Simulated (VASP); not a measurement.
Here is a VASP 6.6.1 calculation.

The input INCAR:

```
PREC = Accurate
ENCUT = 520
EDIFF = 1E-7
ISMEAR = -1
SIGMA = 0.05
LREAL = False
LASPH = True
NELM = 150
ALGO = Fast
ISIF = 2
LWAVE = False
LCHARG = False
ISPIN = 2
MAGMOM = 0 0 -0.07 0 0 0 0 0 0 0 0 0 1.18
LORBIT = 11
LMAXMIX = 4
GGA = PE
NBANDS = 68
```

File KPOINTS:

```
Automatic mesh
0
Gamma
  2 2 1
```

The input POSCAR:

```
Zr4CoS8
1.0
    7.3600000000      0.0000000000      0.0000000000
   -3.6800000000      6.3739470000      0.0000000000
    0.0000000000      0.0000000000     14.9000000000
Zr S Co
4 8 1
Direct
    0.0129945879      0.0095535780      0.1554469128
   -0.0009190983      0.5028653360      0.1622017450
    0.5048397031      0.0007285909      0.1748886577
    0.5045347584      0.5098434298      0.1747446980
    0.3172956674      0.1620016608      0.2682658389
    0.1817946902      0.3470714457      0.0683883221
    0.3395662384      0.6729202486      0.2715507383
    0.1818818867      0.8411306213      0.0683853020
    0.8435165033      0.1981789306      0.2706769799
    0.6644982059      0.3354146183      0.0744471812
    0.8436430867      0.6519114451      0.2705591275
    0.6585981707      0.8326145479      0.0724251007
    0.8577650840     -0.0678086906      0.3129859060
```

Potentials or basis: VASP PAW PBE potentials, release 64 (Zr_sv, S, Co).

Launch:

```console
$ cat potpaw_PBE.64/Zr_sv/POTCAR potpaw_PBE.64/S/POTCAR potpaw_PBE.64/Co/POTCAR > POTCAR
$ mpirun -np 1 vasp_std > vasp.out
```

(1) Predict the band gap on the k mesh.

(2) What does it give for the net moment?

Answers

(1) none (metal or under the smearing width).

(2) 1.11 μB per cell.

Caveat: the k mesh is coarse (spacing up to 0.49 Å⁻¹), so the values aren't converged.

The PBE single point behind this (13 atoms in its input) took 21 min on one MPI rank of Intel Xeon 6975P-C (Granite Rapids). The host was shared, so the time is rough.
